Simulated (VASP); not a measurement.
**From one sheet to two: 1T-MgCl2 monolayer**

What are the lattice, gap and band positions of 1T-MgCl2 monolayer, and what does a second sheet change?

Program: VASP 6.6.1. Level of theory: optB86b-vdW; plane waves and PAW (Mg, Cl). Results are calculated unless marked as measured.

### Step 1. Set-up

The cell holds 3 atoms: 1 Mg and 2 Cl. Its edges and angles: a = 3.670 Å, b = 3.670 Å, c = 22.000 Å, α = 90.0°, β = 90.0°, γ = 120.0°. Vacuum lies along c.

Structure file:

```cif
data_structure
_symmetry_space_group_name_H-M 'P 1'
_symmetry_Int_Tables_number 1
_cell_length_a 3.6700
_cell_length_b 3.6700
_cell_length_c 22.0000
_cell_angle_alpha 90.000
_cell_angle_beta 90.000
_cell_angle_gamma 120.000
_cell_volume 256.62
loop_
_atom_site_label
_atom_site_type_symbol
_atom_site_fract_x
_atom_site_fract_y
_atom_site_fract_z
_atom_site_occupancy
Mg1 Mg 0.00000 0.00000 0.50000 1
Cl2 Cl 0.33333 0.66667 0.43182 1
Cl3 Cl 0.66667 0.33333 0.56818 1
```

### Step 2. Relaxing the monolayer

The sheet's cell relaxes in its plane with the atoms, while the vacuum is kept.

Contents of INCAR:

```
SYSTEM = MgCl2
PREC = Normal
ENCUT = 350
EDIFF = 1E-06
NELM = 120
ISMEAR = 0
SIGMA = 0.03
LREAL = .FALSE.
ALGO = Normal
GGA = MK
AGGAC = 0
LUSE_VDW = .TRUE.
PARAM1 = 0.1234
PARAM2 = 1
LASPH = .TRUE.
NBANDS = 14
LORBIT = 11
LWAVE = .FALSE.
LCHARG = .FALSE.
KPAR = 4
IBRION = 2
NSW = 50
ISIF = 3
EDIFFG = -0.015
POTIM = 0.4
IDIPOL = 3
LDIPOL = .TRUE.
DIPOL = 0.5 0.5 0.5
LATTICE_CONSTRAINTS = .TRUE. .TRUE. .FALSE.
```

Contents of POSCAR:

```
MgCl2
1.0
    3.6700000000      0.0000000000      0.0000000000
   -1.8350000000      3.1783132319      0.0000000000
    0.0000000000      0.0000000000     22.0000000000
Mg Cl
1 2
Direct
    0.0000000000      0.0000000000      0.5000000000
    0.3333333333      0.6666666667      0.4318181818
    0.6666666667      0.3333333333      0.5681818182
```

Contents of KPOINTS:

```
Automatic mesh
0
Gamma
9 9 1
0 0 0
```

PAW data sets: Mg and Cl (PBE family, release 64).

Launch:

```bash
> mpirun -np 4 vasp_std
```

The log of the run:

```text
[banner, memory and clock lines left out]
running    4 mpi-ranks, on    1 nodes
 distrk:  each k-point on    1 cores,    4 groups
 distr:  one band on    1 cores,    1 groups

 POSCAR found type information on POSCAR MgCl
 POSCAR found :  2 types and       3 ions
|                                                                             |
|               ----> ADVICE to this user running VASP <----                  |
|                                                                             |
|     You have switched on vdW-DFT.                                           |
|     This routine was written and supplied by Jiri Klimes. We recommend      |
|     that you carefully read and cite the following publications:            |
|       J. Klimes, D.R. Bowler, A. Michelides                                 |
|          J. Phys.: Cond Matt. 22 022201 (2010)                              |
|       J. Klimes, D.R. Bowler, A. Michelides                                 |
|          Phys. Rev. B. 83, 195131 (2011)                                    |
|     and references therein.                                                 |
|                                                                             |

|                                                                             |
|               ----> ADVICE to this user running VASP <----                  |
|                                                                             |
|     You enforced a specific xc type in the INCAR file but a different       |
|     [... a line on the potential file left out ...]
|     I HOPE YOU KNOW WHAT YOU ARE DOING!                                     |
|                                                                             |

 LDA part: xc-table for (Slater+PW92), standard interpolation
 POSCAR, INCAR and KPOINTS ok, starting setup
 FFT: planning ... GRIDC
 FFT: planning ... GRID_SOFT
 FFT: planning ... GRID
 WAVECAR not read
 entering main loop
       N       E                     dE             d eps       ncg     rms          rms(c)
DAV:   1     0.119719768198E+03    0.11972E+03   -0.40850E+03   344   0.584E+02
DAV:   2     0.115556549881E+02   -0.10816E+03   -0.99640E+02   600   0.133E+02
DAV:   3    -0.584402923461E+01   -0.17400E+02   -0.17326E+02   444   0.677E+01
DAV:   4    -0.626115803613E+01   -0.41713E+00   -0.41682E+00   438   0.128E+01
DAV:   5    -0.626942319602E+01   -0.82652E-02   -0.82642E-02   468   0.179E+00    0.388E+00
DAV:   6    -0.592942415883E+01    0.34000E+00   -0.60409E-01   432   0.412E+00    0.284E+00
DAV:   7    -0.590458865854E+01    0.24836E-01   -0.15835E-01   384   0.207E+00    0.173E+00
DAV:   8    -0.590866548286E+01   -0.40768E-02   -0.20908E-02   432   0.111E+00    0.456E-01
DAV:   9    -0.590830755680E+01    0.35793E-03   -0.20873E-03   426   0.345E-01    0.163E-01
DAV:  10    -0.590862029194E+01   -0.31274E-03   -0.72513E-04   444   0.177E-01    0.727E-02
DAV:  11    -0.590863634494E+01   -0.16053E-04   -0.29389E-04   444   0.103E-01    0.201E-02
DAV:  12    -0.590876853097E+01   -0.13219E-03   -0.46865E-05   432   0.439E-02    0.117E-02
DAV:  13    -0.590884970889E+01   -0.81178E-04   -0.96470E-06   444   0.169E-02    0.507E-03
DAV:  14    -0.590902422360E+01   -0.17451E-03   -0.57265E-05   414   0.327E-02    0.259E-03
DAV:  15    -0.590909385621E+01   -0.69633E-04   -0.16203E-05   432   0.174E-02    0.270E-03
DAV:  16    -0.590911675802E+01   -0.22902E-04   -0.12658E-06   394   0.653E-03    0.619E-04
DAV:  17    -0.590914422686E+01   -0.27469E-04   -0.33475E-06   402   0.929E-03    0.194E-03
DAV:  18    -0.590915180152E+01   -0.75747E-05   -0.49866E-07   360   0.470E-03    0.509E-04
DAV:  19    -0.590915333021E+01   -0.15287E-05   -0.12103E-07   342   0.228E-03    0.525E-04
DAV:  20    -0.590915412258E+01   -0.79237E-06   -0.39488E-08   318   0.123E-03
   1 F= -.59091541E+01 E0= -.59091541E+01  d E =-.590915E+01
 curvature:   0.00 expect dE= 0.000E+00 dE for cont linesearch  0.000E+00
 trial: gam= 0.00000 g(F)=  0.545E-01 g(S)=  0.522E-01 ort = 0.000E+00 (trialstep = 0.100E+01)
 search vector abs. value=  0.107E+00
 bond charge predicted
       N       E                     dE             d eps       ncg     rms          rms(c)
DAV:   1    -0.612075516957E+01   -0.21160E+00   -0.73568E+00   336   0.167E+01    0.268E+00
DAV:   2    -0.600373103897E+01    0.11702E+00   -0.46750E-01   426   0.488E+00    0.719E-01
DAV:   3    -0.599026895656E+01    0.13462E-01   -0.53786E-02   438   0.126E+00    0.453E-01
DAV:   4    -0.598931142935E+01    0.95753E-03   -0.16618E-03   444   0.296E-01    0.247E-01
DAV:   5    -0.598887976123E+01    0.43167E-03   -0.14561E-03   438   0.241E-01    0.339E-02
DAV:   6    -0.598886733273E+01    0.12429E-04   -0.71334E-05   426   0.625E-02    0.241E-02
DAV:   7    -0.598887839391E+01   -0.11061E-04   -0.64589E-06   432   0.200E-02    0.690E-03
DAV:   8    -0.598889463878E+01   -0.16245E-04   -0.23520E-06   402   0.997E-03    0.285E-03
DAV:   9    -0.598897111596E+01   -0.76477E-04   -0.24753E-05   390   0.242E-02    0.281E-03
DAV:  10    -0.598902133265E+01   -0.50217E-04   -0.64386E-06   408   0.128E-02    0.102E-03
DAV:  11    -0.598906017614E+01   -0.38843E-04   -0.24388E-06   410   0.721E-03    0.625E-04
DAV:  12    -0.598906977738E+01   -0.96012E-05   -0.20344E-07   374   0.220E-03    0.677E-04
DAV:  13    -0.598907943525E+01   -0.96579E-05   -0.23126E-07   308   0.316E-03    0.330E-04
DAV:  14    -0.598907984169E+01   -0.40644E-06   -0.36829E-08   360   0.116E-03
   2 F= -.59890798E+01 E0= -.59890798E+01  d E =-.799257E-01
[...]
3 F= -.60094548E+01 E0= -.60094548E+01  d E =-.100301E+00
[...]
4 F= -.60200894E+01 E0= -.60200894E+01  d E =-.106347E-01
 ZBRENT: can't locate minimum, use default step
 trial-energy change:   -0.010635  1 .order   -0.010651   -0.012126   -0.009175
 step:   4.6064(harm=  4.7316)  dis= 0.06006  next Energy=    -6.034367 (dE=-0.249E-01)
 bond charge predicted
       N       E                     dE             d eps       ncg     rms          rms(c)
DAV:   1    -0.608278685715E+01   -0.62697E-01   -0.89183E+00   348   0.173E+01    0.171E+00
DAV:   2    -0.604637656574E+01    0.36410E-01   -0.41894E-01   432   0.461E+00    0.717E-01
DAV:   3    -0.603759462107E+01    0.87819E-02   -0.16034E-02   408   0.823E-01    0.479E-01
DAV:   4    -0.603522180191E+01    0.23728E-02   -0.37168E-03   450   0.371E-01    0.240E-01
DAV:   5    -0.603482335317E+01    0.39845E-03   -0.13185E-03   456   0.223E-01    0.620E-02
DAV:   6    -0.603479619110E+01    0.27162E-04   -0.10677E-04   408   0.732E-02    0.206E-02
DAV:   7    -0.603479189753E+01    0.42936E-05   -0.27356E-05   432   0.341E-02    0.126E-02
DAV:   8    -0.603478914227E+01    0.27553E-05   -0.14875E-06   362   0.899E-03    0.565E-03
DAV:   9    -0.603479228232E+01   -0.31400E-05   -0.17923E-06   338   0.850E-03    0.392E-03
DAV:  10    -0.603479636890E+01   -0.40866E-05   -0.60116E-07   338   0.499E-03    0.338E-03
DAV:  11    -0.603479767060E+01   -0.13017E-05   -0.21575E-07   330   0.310E-03    0.576E-04
DAV:  12    -0.603480650109E+01   -0.88305E-05   -0.17592E-06   372   0.564E-03    0.282E-03
DAV:  13    -0.603480768604E+01   -0.11849E-05   -0.11160E-07   348   0.201E-03    0.665E-04
DAV:  14    -0.603480944592E+01   -0.17599E-05   -0.15679E-07   306   0.201E-03    0.458E-04
DAV:  15    -0.603481075034E+01   -0.13044E-05   -0.80583E-08   342   0.139E-03    0.243E-04
DAV:  16    -0.603481133912E+01   -0.58878E-06   -0.30069E-08   312   0.847E-04
   5 F= -.60348113E+01 E0= -.60348113E+01  d E =-.253566E-01
 curvature:  -2.55 expect dE=-0.122E-03 dE for cont linesearch -0.835E-04
 trial: gam=-0.05920 g(F)=  0.102E-04 g(S)=  0.377E-04 ort = 0.610E-03 (trialstep = 0.184E+01)
 search vector abs. value=  0.155E-04
 reached required accuracy - stopping structural energy minimisation
```

Run time: 3.2 min. Hardware: 4 MPI ranks of Intel Xeon Platinum 8488C (Sapphire Rapids), shared host; peak memory 1.6 GiB; 13 min of CPU time.

Lines that name or quote the potential files are left out of all logs, and their timing lines are given in words.

Parts of OUTCAR (step 2):

```text
ion  position               nearest neighbor table
   1  0.000  0.000  0.500-   2 2.60   3 2.60   3 2.60   2 2.60   3 2.60   2 2.60
   2  0.333  0.667  0.432-   1 2.60   1 2.60   1 2.60
   3  0.667  0.333  0.568-   1 2.60   1 2.60   1 2.60

  LATTYP: Found a hexagonal cell.
 ALAT       =     3.6700000000
 C/A-ratio  =     5.9945504087

 Subroutine GETGRP returns: Found 12 space group operations
 (whereof 12 operations were pure point group operations)

The static configuration has the point symmetry D_3d.

 Found     12 irreducible k-points:

   k-points           NKPTS =     12   k-points in BZ     NKDIM =     12   number of bands    NBANDS=     14

   dimension x,y,z NGX =    18 NGY =   18 NGZ =  108
   dimension x,y,z NGXF=    36 NGYF=   36 NGZF=  216

   ENCUT  =  350.0 eV  25.72 Ry    5.07 a.u.   5.60  5.60 33.56*2*pi/ulx,y,z

   NELECT =      16.0000    total number of electrons

 k-points in reciprocal lattice and weights: Automatic mesh
   0.00000000  0.00000000  0.00000000       0.012
   0.11111111 -0.00000000  0.00000000       0.074
   0.22222222 -0.00000000  0.00000000       0.074
   0.33333333 -0.00000000  0.00000000       0.074
   0.44444444 -0.00000000  0.00000000       0.074
   0.11111111  0.11111111  0.00000000       0.074
   0.22222222  0.11111111  0.00000000       0.148
   0.33333333  0.11111111  0.00000000       0.148
   0.44444444  0.11111111  0.00000000       0.074
   0.22222222  0.22222222  0.00000000       0.074
   0.33333333  0.22222222  0.00000000       0.148
   0.33333333  0.33333333  0.00000000       0.025

 dipolmoment           0.000000      0.000000      0.000000 electrons x Angstroem

 average (electrostatic) potential at core
       1 -45.3047       2 -99.0948       3 -99.0948

 E-fermi :  -5.9571

 k-point     1 :       0.0000    0.0000    0.0000
  band No.  band energies     occupation
    ...
      4      -6.4843      2.00000
      5      -6.4842      2.00000
      6      -6.4697      2.00000
      7      -6.1193      2.00000
      8      -6.1193      2.00000
      9      -0.0980      0.00000
     10       1.0448      0.00000
     11       1.5944      0.00000
     12       1.6681      0.00000
     13       2.2461      0.00000
    ...

 k-point     2 :       0.1111   -0.0000    0.0000
  band No.  band energies     occupation
    ...
      4      -6.9561      2.00000
      5      -6.5815      2.00000
      6      -6.4542      2.00000
      7      -6.3257      2.00000
      8      -6.1579      2.00000
      9       0.3032      0.00000
     10       1.3081      0.00000
     11       1.8453      0.00000
     12       1.9259      0.00000
     13       2.4146      0.00000
    ...

 k-point     3 :       0.2222   -0.0000    0.0000
  band No.  band energies     occupation
    ...
      4      -7.7383      2.00000
      5      -7.0392      2.00000
      6      -6.7986      2.00000
      7      -6.3258      2.00000
      8      -6.2694      2.00000
      9       1.1111      0.00000
     10       1.7043      0.00000
     11       2.0909      0.00000
     12       2.6306      0.00000
     13       2.9529      0.00000
    ...

Total vdW correction in eV:      3.8148861

  Total        0.0382801      0.0382801     -0.0553998      0.0000000      0.0000000     -0.0000000
  in kB        0.2459106      0.2459106     -0.3558875      0.0000000      0.0000000     -0.0000000
  external PRESSURE =       0.0453112 kB  Pullay stress =       0.0000000 kB

  energy-cutoff  :      350.00
  volume of cell :      249.41
      direct lattice vectors                 reciprocal lattice vectors
     3.618066563  0.000000000  0.000000000     0.276390714  0.159574253  0.000000000
    -1.809033282  3.133337556  0.000000000    -0.000000000  0.319148506  0.000000000
     0.000000000  0.000000000 22.000000000     0.000000000  0.000000000  0.045454545

 POSITION                                       TOTAL-FORCE (eV/Angst)
 -----------------------------------------------------------------------------------
      3.61807      0.00000     11.00000         0.000000      0.000000      0.000000
     -0.00000      2.08889      9.61710        -0.000000      0.000000      0.011502
      1.80903      1.04445     12.38290        -0.000000     -0.000000     -0.011502
 -----------------------------------------------------------------------------------
    total drift:                                0.000000     -0.000000     -0.000000

  FREE ENERGIE OF THE ION-ELECTRON SYSTEM (eV)
  ---------------------------------------------------
  free  energy   TOTEN  =        -6.0348113391 eV

  energy  without entropy=       -6.0348113391  energy(sigma->0) =       -6.03481134

Total vdW correction in eV:      3.8148828

 reached required accuracy - stopping structural energy minimisation

 vacuum level on the upper side and lower side of the slab         2.017         2.017

 total charge
# of ion       s       p       d       tot
------------------------------------------
    1        0.128   0.127   0.044   0.298
    2        1.600   3.568   0.000   5.168
    3        1.600   3.568   0.000   5.168
--------------------------------------------------
tot          3.328   7.262   0.044  10.634

[... 3 further parts left out ...]
```

The gap is read on the k-mesh alone, so it is an upper bound where the band edges lie off the mesh. The PAW data sets were made with PBE, which is usual practice but a small mismatch for other functionals. The run keeps the 12 symmetry operations of its start, so it cannot find a distortion of lower symmetry.

Relaxation path:

```tsv
step	energy less that of the first step (eV)	largest force (eV/Å)	pressure (GPa)	volume (Å³)
1	0.0000	0.8406	-1.12	256.62
2	-0.0799	0.5399	-0.53	247.30
3	-0.1003	0.2706	0.01	240.35
4	-0.1109	0.2056	0.01	242.60
5	-0.1257	0.0115	0.00	249.41
```

```tsv
cell as run	before	after	change
a (Å)	3.670	3.618	-1.4 %
b (Å)	3.670	3.618	-1.4 %
```

The atoms that moved most (Å, along periodic axes as changes of fractional coordinates times the final cell, across vacuum about the mean position):

```tsv
atom	dx	dy	dz	length
Cl2	0.000	0.000	0.117	0.117
Cl3	0.000	0.000	-0.117	0.117
```

Final coordinates:

```xyz
3
Lattice="3.6181 0.0000 0.0000 -1.8090 3.1333 0.0000 0.0000 0.0000 22.0000" Properties=species:S:1:pos:R:3
Mg    0.0000    0.0000   11.0000
Cl    0.0000    2.0889    9.6171
Cl    1.8090    1.0444   12.3829
```

This step gave:

```yaml
electronic_steps: 72
electrons: 16
free_energy_toten: -6.035 eV
fermi_energy: -5.957 eV
metallic: no
dipole_moment: 0, 0, 0 e·Å
gap_on_the_k_mesh: 6.021 eV
least_direct_gap_on_the_k_mesh: 6.021 eV
```

The run ended after 5 ionic steps, 0.126 eV below its first step, once forces and stress met EDIFFG = -0.015.

[end of part 1 of 5]

[Lines on the potential files, build, host, timing and source positions are cut from VASP's logs without a mark.]

[Logs are printed without paths, hosts, clocks, repeated set-up lines and the standing remarks that a program may print on its own settings, such as how far it seeks lower states.]

[Hosts, paths, dates, database ids (printed as entryN), source tags and the programs' standing remarks are cut or masked in the printed files.]

[Runs that stopped without an error message from VASP are left out.]

[In band tables of VASP the shares of atoms and orbitals are scaled to a sum of 1 inside the atoms' spheres.]
